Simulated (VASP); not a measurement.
VASP input:

INCAR:
```
SYSTEM = HgSe
PREC = Accurate
ENCUT = 400
EDIFF = 1E-6
NELM = 100
ALGO = Normal
LREAL = .FALSE.
LASPH = .TRUE.
ISMEAR = -1
SIGMA = 1.5
GGA = PE
LMAXMIX = 6
LWAVE = .FALSE.
LCHARG = .FALSE.
ISIF = 2
```

### KPOINTS
```
Automatic mesh
0
Gamma
6 6 6
0 0 0
```

**POSCAR**
```
HgSe
1
    0.0000000000     3.1008000000     3.1008000000
    3.1008000000     0.0000000000     3.1008000000
    3.1008000000     3.1008000000     0.0000000000
Hg Se
1 1
Direct
  0.0000000000   0.0000000000   0.0000000000
  0.2500000000   0.2500000000   0.2500000000
```

POTCAR, in this order: Hg Se (PBE.64 set). Program: vasp_std.

Output of the run:

**standard output**
```
 POSCAR found type information on POSCAR HgSe
 POSCAR found :  2 types and       2 ions
 Reading from existing POTCAR
 Reading from existing POTCAR
 LDA part: xc-table for (Slater+PW92), standard interpolation
 POSCAR, INCAR and KPOINTS ok, starting setup
 WAVECAR not read
 entering main loop
       N       E                     dE             d eps       ncg     rms          rms(c)
DAV:   1     0.892656736560E+02    0.89266E+02   -0.75489E+03   424   0.990E+02
DAV:   2    -0.334604182932E+01   -0.92612E+02   -0.88284E+02   471   0.250E+02
DAV:   3    -0.716813689291E+01   -0.38221E+01   -0.37748E+01   506   0.511E+01
DAV:   4    -0.718959576135E+01   -0.21459E-01   -0.21420E-01   461   0.377E+00
DAV:   5    -0.718978888394E+01   -0.19312E-03   -0.19301E-03   481   0.271E-01    0.793E+00
DAV:   6    -0.685046449288E+01    0.33932E+00   -0.11898E+00   482   0.154E+01    0.666E+00
DAV:   7    -0.685164894407E+01   -0.11845E-02   -0.10741E-01   421   0.314E+00    0.335E+00
DAV:   8    -0.684868949536E+01    0.29594E-02   -0.59939E-03   441   0.103E+00    0.312E-01
DAV:   9    -0.684848878089E+01    0.20071E-03   -0.10518E-03   471   0.429E-01    0.374E-02
DAV:  10    -0.684853770076E+01   -0.48920E-04   -0.11738E-04   416   0.920E-02    0.244E-02
DAV:  11    -0.684854551010E+01   -0.78093E-05   -0.20320E-05   481   0.488E-02    0.883E-03
DAV:  12    -0.684854620221E+01   -0.69211E-06   -0.21894E-06   347   0.170E-02

 -----------------------------------------------------------------------------
|                                                                             |
|           W    W    AA    RRRRR   N    N  II  N    N   GGGG   !!!           |
|           W    W   A  A   R    R  NN   N  II  NN   N  G    G  !!!           |
|           W    W  A    A  R    R  N N  N  II  N N  N  G       !!!           |
|           W WW W  AAAAAA  RRRRR   N  N N  II  N  N N  G  GGG   !            |
|           WW  WW  A    A  R   R   N   NN  II  N   NN  G    G                |
|           W    W  A    A  R    R  N    N  II  N    N   GGGG   !!!           |
|                                                                             |
|     Your highest band is occupied at some k-points! Unless you are          |
|     performing a calculation for an insulator or semiconductor, without     |
|     unoccupied bands, you have included TOO FEW BANDS!! Please increase     |
|     the parameter NBANDS in file INCAR to ensure that the highest band      |
|     is unoccupied at all k-points. It is always recommended to include      |
|     a few unoccupied bands to accelerate the convergence of                 |
|     molecular-dynamics runs (even for insulators or semiconductors),        |
|     since the presence of unoccupied bands improves wavefunction            |
|     prediction and helps to suppress 'band-crossings'.                      |
|                                                                             |
 -----------------------------------------------------------------------------

   1 F= -.68485462E+01 E0= -.34381668E+01  d E =-.682076E+01
```

### OUTCAR
```
------------------------ aborting loop because EDIFF is reached ----------------------------------------
  FORCE on cell =-STRESS in cart. coord.  units (eV):
  Direction    XX          YY          ZZ          XY          YZ          ZX
  --------------------------------------------------------------------------------------
  Total        3.6058561      3.6058561      3.6058561     -0.0000000      0.0000000     -0.0000000
  in kB       96.8874920     96.8874920     96.8874920     -0.0000000      0.0000000     -0.0000000
  external PRESSURE =      96.8874920 kB  Pullay stress =       0.0000000 kB
  volume of cell :       59.63
      direct lattice vectors                 reciprocal lattice vectors
     0.000000000  3.100800000  3.100800000    -0.161248710  0.161248710  0.161248710
     3.100800000  0.000000000  3.100800000     0.161248710 -0.161248710  0.161248710
     3.100800000  3.100800000  0.000000000     0.161248710  0.161248710 -0.161248710
  FREE ENERGIE OF THE ION-ELECTRON SYSTEM (eV)
  ---------------------------------------------------
  free  energy   TOTEN  =        -6.8485462022 eV

  energy  without entropy=       -0.0277874765  energy(sigma->0) =       -3.43816684
```
(Selected blocks of OUTCAR.)

Question: From input and log, find the fault in this run and mend it.

Answer: The cause: SIGMA is far too large. The run ends without an error. Against the sound run, the energy per atom (σ→0) goes up by 0.317 eV/atom; the pressure goes up by 8.15 GPa. To mend it, set ISMEAR = 0, set SIGMA = 0.05.

The mended run (PBE GGA, plane waves, VASP's PBE PAW potentials (set 64)) converges, and its OSZICAR ends with
```
   1 F= -.40724501E+01 E0= -.40722716E+01  d E =-.357089E-03
```

The compound is HgSe in the zinc blende structure. The cell was not relaxed at this level. VASP warned that the highest band is occupied, so more bands are needed.
